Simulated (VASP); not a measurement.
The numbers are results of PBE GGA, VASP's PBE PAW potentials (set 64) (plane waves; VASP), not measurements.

Input for VASP

**KPOINTS**
```
Automatic mesh
0
Gamma
4 4 1
0 0 0
```

POSCAR:
```
ZnO(110) slab
1
    5.6943576614     0.0000000000     0.0000000000
    0.0000000000     5.3007135617     0.0000000000
    0.0000000000     0.0000000000    29.9680949865
Zn O
18 18
Direct
  0.1402269561   0.0167668129   0.2853355733
  0.8597730439   0.5167668129   0.2853355733
  0.6717885968   0.9976746352   0.3331805718
  0.3282114032   0.4976746352   0.3331805718
  0.1668343379   0.0016457885   0.3901512801
  0.8331656621   0.5016457885   0.3901512801
  0.6665371246   0.0017104125   0.4451913739
  0.3334628754   0.5017104125   0.4451913739
  0.1666899734   0.0016169381   0.5000000000
  0.8333100266   0.5016169381   0.5000000000
  0.6665371246   0.0017104125   0.5548086261
  0.3334628754   0.5017104125   0.5548086261
  0.1668343379   0.0016457885   0.6098487199
  0.8331656621   0.5016457885   0.6098487199
  0.6717885968   0.9976746352   0.6668194282
  0.3282114032   0.4976746352   0.6668194282
  0.1402269561   0.0167668129   0.7146644267
  0.8597730439   0.5167668129   0.7146644267
  0.1609845493   0.3708687810   0.2796150382
  0.8390154507   0.8708687810   0.2796150382
  0.6639625472   0.3783526120   0.3339942323
  0.3360374528   0.8783526120   0.3339942323
  0.1667086636   0.3804569917   0.3903532446
  0.8332913364   0.8804569917   0.3903532446
  0.6667807637   0.3805309390   0.4449691855
  0.3332192363   0.8805309390   0.4449691855
  0.1666521075   0.3803691161   0.5000000000
  0.8333478925   0.8803691161   0.5000000000
  0.6667807637   0.3805309390   0.5550308145
  0.3332192363   0.8805309390   0.5550308145
  0.1667086636   0.3804569917   0.6096467554
  0.8332913364   0.8804569917   0.6096467554
  0.6639625472   0.3783526120   0.6660057677
  0.3360374528   0.8783526120   0.6660057677
  0.1609845493   0.3708687810   0.7203849618
  0.8390154507   0.8708687810   0.7203849618
```

### INCAR
```
SYSTEM=ZnO(110) slab
PREC=Normal; ENCUT=450; LREAL=Auto
LASPH=.True.
EDIFF=1E-6; NELM=100; NELMIN=4
ALGO=Normal; LMAXMIX=4
ISMEAR=0; SIGMA=0.05
GGA=PE
LWAVE=.False.; LCHARG=.False.; LORBIT=11
LVHAR=.True.
DIPOL=0.5 0.5 0.5
LDIPOL=.True.; IDIPOL=3
```

POTCAR, in this order: Zn O (PBE.64 set). Program: vasp_std. Read from the step before: WAVECAR.

The run wrote:

**OUTCAR**
```
 ion  position               nearest neighbor table
   1  0.140  0.017  0.285-  19 1.89  20 1.89  22 1.98   3 3.03
   2  0.860  0.517  0.285-  20 1.89  19 1.89  21 1.98   4 3.03
   3  0.672  0.998  0.333-  20 1.98  22 2.01  21 2.02  24 2.04   1 3.03
   4  0.328  0.498  0.333-  19 1.98  21 2.01  22 2.02  23 2.04   2 3.03
   5  0.167  0.002  0.390-  26 2.00  24 2.01  23 2.01  22 2.05
   6  0.833  0.502  0.390-  25 2.00  23 2.01  24 2.01  21 2.05
   7  0.667  0.002  0.445-  28 2.00  26 2.00  24 2.00  25 2.01
   8  0.333  0.502  0.445-  27 2.00  25 2.00  23 2.00  26 2.01
   9  0.167  0.002  0.500-  28 2.00  27 2.01  26 2.01  30 2.01
  10  0.833  0.502  0.500-  27 2.00  28 2.01  25 2.01  29 2.01
  11  0.667  0.002  0.555-  28 2.00  30 2.00  32 2.00  29 2.01
  12  0.333  0.502  0.555-  27 2.00  29 2.00  31 2.00  30 2.01
  13  0.167  0.002  0.610-  30 2.00  32 2.01  31 2.01  34 2.05
  14  0.833  0.502  0.610-  29 2.00  31 2.01  32 2.01  33 2.05
  15  0.672  0.998  0.667-  36 1.98  34 2.01  33 2.02  32 2.04  17 3.03
  16  0.328  0.498  0.667-  35 1.98  33 2.01  34 2.02  31 2.04  18 3.03
  17  0.140  0.017  0.715-  35 1.89  36 1.89  34 1.98  15 3.03
  18  0.860  0.517  0.715-  36 1.89  35 1.89  33 1.98  16 3.03
  19  0.161  0.371  0.280-   1 1.89   2 1.89   4 1.98
  20  0.839  0.871  0.280-   2 1.89   1 1.89   3 1.98
  21  0.664  0.378  0.334-   2 1.98   4 2.01   3 2.02   6 2.05
  22  0.336  0.878  0.334-   1 1.98   3 2.01   4 2.02   5 2.05
  23  0.167  0.380  0.390-   8 2.00   6 2.01   5 2.01   4 2.04
  24  0.833  0.880  0.390-   7 2.00   5 2.01   6 2.01   3 2.04
  25  0.667  0.381  0.445-   6 2.00   8 2.00  10 2.01   7 2.01
  26  0.333  0.881  0.445-   5 2.00   7 2.00   9 2.01   8 2.01
  27  0.167  0.380  0.500-   8 2.00  12 2.00  10 2.00   9 2.01
  28  0.833  0.880  0.500-   7 2.00  11 2.00   9 2.00  10 2.01
  29  0.667  0.381  0.555-  14 2.00  12 2.00  10 2.01  11 2.01
  30  0.333  0.881  0.555-  13 2.00  11 2.00   9 2.01  12 2.01
  31  0.167  0.380  0.610-  12 2.00  14 2.01  13 2.01  16 2.04
  32  0.833  0.880  0.610-  11 2.00  13 2.01  14 2.01  15 2.04
  33  0.664  0.378  0.666-  18 1.98  16 2.01  15 2.02  14 2.05
  34  0.336  0.878  0.666-  17 1.98  15 2.01  16 2.02  13 2.05
  35  0.161  0.371  0.720-  17 1.89  18 1.89  16 1.98
  36  0.839  0.871  0.720-  18 1.89  17 1.89  15 1.98
  LATTYP: Found a simple orthorhombic cell.
 ALAT       =     5.3007135617
 B/A-ratio  =     1.0742624734
 C/A-ratio  =     5.6535963767
 Subroutine PRICEL returns:
 Original cell was already a primitive cell.
 Subroutine GETGRP returns: Found  4 space group operations
The static configuration has the point symmetry C_1h.
 The point group associated with its full space group is C_2v.
The dynamic configuration has the point symmetry C_1h.
 Subroutine INISYM returns: Found  4 space group operations
 Subroutine IBZKPT returns following result:
 Found      9 irreducible k-points:

 Following reciprocal coordinates:
            Coordinates               Weight
  0.000000  0.000000  0.000000      1.000000
  0.250000  0.000000  0.000000      2.000000
  0.500000  0.000000  0.000000      1.000000
  0.000000  0.250000  0.000000      2.000000
  0.250000  0.250000  0.000000      4.000000
  0.500000  0.250000  0.000000      2.000000
  0.000000  0.500000  0.000000      1.000000
  0.250000  0.500000  0.000000      2.000000
  0.500000  0.500000  0.000000      1.000000
   k-points           NKPTS =      9   k-points in BZ     NKDIM =      9   number of bands    NBANDS=    194
   number of dos      NEDOS =    301   number of ions     NIONS =     36
   total plane-waves  NPLWV = 134400
   dimension x,y,z NGX =    30 NGY =   28 NGZ =  160
   dimension x,y,z NGXF=    60 NGYF=   56 NGZF=  320
   ions per type =              18  18
   PREC   = normal    normal or accurate (medium, high low for compatibility)
   ISTART =      1    job   : 0-new  1-cont  2-samecut
   ICHARG =      0    charge: 1-file 2-atom 10-const
   ISPIN  =      1    spin polarized calculation?
   LNONCOLLINEAR =      F non collinear calculations
   LSORBIT =      F    spin-orbit coupling
   INIWAV =      1    electr: 0-lowe 1-rand  2-diag
...
```

**OSZICAR**
```
       N       E                     dE             d eps       ncg     rms          rms(c)
DAV:   1    -0.157362124872E+03   -0.15736E+03   -0.17377E-06  2662   0.730E-03    0.113E-03
DAV:   2    -0.157362124863E+03    0.82800E-08   -0.23573E-07  2430   0.582E-03    0.549E-04
DAV:   3    -0.157362124868E+03   -0.51878E-08   -0.61600E-08  2352   0.167E-03    0.336E-04
DAV:   4    -0.157362124869E+03   -0.10186E-08   -0.25106E-08  2238   0.120E-03
   1 F= -.15736212E+03 E0= -.15736212E+03  d E =-.589521E-16
```

**OUTCAR**
```
------------------------ aborting loop because EDIFF is reached ----------------------------------------
  FORCE on cell =-STRESS in cart. coord.  units (eV):
  Direction    XX          YY          ZZ          XY          YZ          ZX
  --------------------------------------------------------------------------------------
  Total       -2.2512507     -0.5850638     -6.9607117      0.0000000      0.0000000      0.0000000
  in kB       -3.9874590     -1.0362764    -12.3289478      0.0000000      0.0000000      0.0000000
  external PRESSURE =      -5.7842278 kB  Pullay stress =       0.0000000 kB
  volume of cell :      904.56
      direct lattice vectors                 reciprocal lattice vectors
     5.694357661  0.000000000  0.000000000     0.175612432  0.000000000  0.000000000
     0.000000000  5.300713562  0.000000000     0.000000000  0.188653846  0.000000000
     0.000000000  0.000000000 29.968094986     0.000000000  0.000000000  0.033368821
  FREE ENERGIE OF THE ION-ELECTRON SYSTEM (eV)
  ---------------------------------------------------
  free  energy   TOTEN  =      -157.3621248695 eV

  energy  without entropy=     -157.3621248695  energy(sigma->0) =     -157.36212487

 total charge

# of ion       s       p       d       tot
------------------------------------------
    1        0.503   0.462   9.877  10.842
    2        0.503   0.462   9.877  10.842
    3        0.445   0.444   9.885  10.774
    4        0.445   0.444   9.885  10.774
    5        0.444   0.443   9.885  10.772
    6        0.444   0.443   9.885  10.772
    7        0.446   0.453   9.890  10.789
    8        0.446   0.453   9.890  10.789
    9        0.446   0.451   9.889  10.786
   10        0.446   0.451   9.889  10.786
   11        0.446   0.453   9.890  10.789
   12        0.446   0.453   9.890  10.789
   13        0.444   0.443   9.885  10.772
   14        0.444   0.443   9.885  10.772
   15        0.445   0.444   9.885  10.774
   16        0.445   0.444   9.885  10.774
   17        0.503   0.462   9.877  10.842
   18        0.503   0.462   9.877  10.842
   19        1.566   3.421   0.000   4.987
   20        1.566   3.421   0.000   4.987
   21        1.562   3.428   0.000   4.990
   22        1.562   3.428   0.000   4.990
   23        1.561   3.431   0.000   4.992
   24        1.561   3.431   0.000   4.992
   25        1.560   3.438   0.000   4.998
   26        1.560   3.438   0.000   4.998
   27        1.560   3.439   0.000   4.999
   28        1.560   3.439   0.000   4.999
   29        1.560   3.438   0.000   4.998
   30        1.560   3.438   0.000   4.998
   31        1.561   3.431   0.000   4.992
   32        1.561   3.431   0.000   4.992
   33        1.562   3.428   0.000   4.990
   34        1.562   3.428   0.000   4.990
   35        1.566   3.421   0.000   4.987
   36        1.566   3.421   0.000   4.987
--------------------------------------------------
tot         36.359  69.863 177.927 284.150
```
(Selected blocks of OUTCAR.)

The run did not end as a converged relaxation.  At this cut-off the stress carries a Pulay error, which pulls relaxed volumes low.

The cell is a thin slab with vacuum, built from ZnO (wurtzite): (110) face.
